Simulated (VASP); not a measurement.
# AlNH₄O₂: constrained RPA: how the levels kept from screening move one pair's Coulomb integrals

AlNH₄O₂, molecule in box, 8 atoms in the cell. PBE, constrained RPA for the effective Coulomb interaction; PAW potentials N_GW, Al_GW, O_GW, H_GW (PBE set).

Room added around the molecule (Å): 8; Target states: HOMO and LUMO; Empty bands asked for: 405; Cutoff of the response function (eV): 80.

## Input

INCAR.step1:
```
  ENCUT = 420
  PREC = Accurate
  ISMEAR = -1
  SIGMA = 0.02
  LASPH = True
  EDIFF = 1E-7
  GGA = PE
  ALGO = Normal
  NELM = 150
  LWAVE = True
  LCHARG = False
```

INCAR.step2, as INCAR.step1 but for:
```
- NELM = 150
+ NELM = 40
+ NELMIN = 12
+ NBANDS = 417
+ LOPTICS = True
```

INCAR.step3:
```
  ENCUT = 420
  PREC = Accurate
  ISMEAR = -1
  SIGMA = 0.02
  LASPH = True
  GGA = PE
  ALGO = CRPA
  NBANDS = 420
  ENCUTGW = 80
  PRECFOCK = Fast
  LOCALIZED_BASIS = BLOCH
  LWAVE = False
  LCHARG = False
  NTARGET_STATES = 12 13
```

INCAR.step4, as INCAR.step3 but for:
```
+ NCRPA_BANDS = 12 13
```

INCAR.step5 to INCAR.step6 change the same tag again: NCRPA_BANDS = 11 12 13 14, 10 11 12 13 14 15.

KPOINTS:
```
k-points
0
Gamma
  1 1 1
```

POSCAR:
```
AlH4NO2
1.0
   11.6600000000      0.0000000000      0.0000000000
    0.0000000000     12.6000000000      0.0000000000
    0.0000000000      0.0000000000      9.1600000000
N Al O H
1 1 2 4
Direct
    0.4219039500      0.6191111100      0.5318231500
    0.4626672300      0.4853650800      0.5128056900
    0.5953859400      0.4463333300      0.4597816600
    0.3630102900      0.3915714300      0.5498580800
    0.4721783800      0.6825317400      0.5134825400
    0.3430703200      0.6422142900      0.5633406100
    0.6569296800      0.4933412700      0.4366593900
    0.3790737500      0.3174682600      0.5418886500
```

Commands (each step's output is kept before the next begins):
```
cat potpaw_PBE.64/N_GW/POTCAR potpaw_PBE.64/Al_GW/POTCAR potpaw_PBE.64/O_GW/POTCAR potpaw_PBE.64/H_GW/POTCAR > POTCAR
cp INCAR.step1 INCAR
mpirun -np 4 vasp_std > vasp.out
cp INCAR.step2 INCAR
mpirun -np 4 vasp_std > vasp.out
cp INCAR.step3 INCAR
mpirun -np 4 vasp_std > vasp.out
rm WFULL*.tmp
cp INCAR.step4 INCAR
mpirun -np 4 vasp_std > vasp.out
rm WFULL*.tmp
cp INCAR.step5 INCAR
mpirun -np 4 vasp_std > vasp.out
rm WFULL*.tmp
cp INCAR.step6 INCAR
mpirun -np 4 vasp_std > vasp.out
```

## Result

- Smallest screened Coulomb mean in the table (eV): 6.02
- Largest (eV): 6.04

The same integrals with different levels kept from screening:

| Transitions left out of the screening | Number of target states | Screened Coulomb mean (eV) | Screened exchange between states (eV) | Bare exchange between states (eV) |
|---|---|---|---|---|
| nothing | 2 | 6.02 | 0.10 | 0.13 |
| HOMO and LUMO (bands 12 to 13) | 2 | 6.02 | 0.11 | 0.13 |
| HOMO-1 to LUMO+1 (bands 11 to 14) | 2 | 6.03 | 0.11 | 0.13 |
| HOMO-2 to LUMO+2 (bands 10 to 15) | 2 | 6.04 | 0.11 | 0.13 |

Target levels:

| Band | Energy (eV) | Occupation |
|---|---|---|
| 12 | -5.71 | 1.00 |
| 13 | -1.23 | 0.00 |

VASP 6.6.1 took 231 s on 4 cores (Intel Xeon Platinum 8488C (Sapphire Rapids)), a shared host.
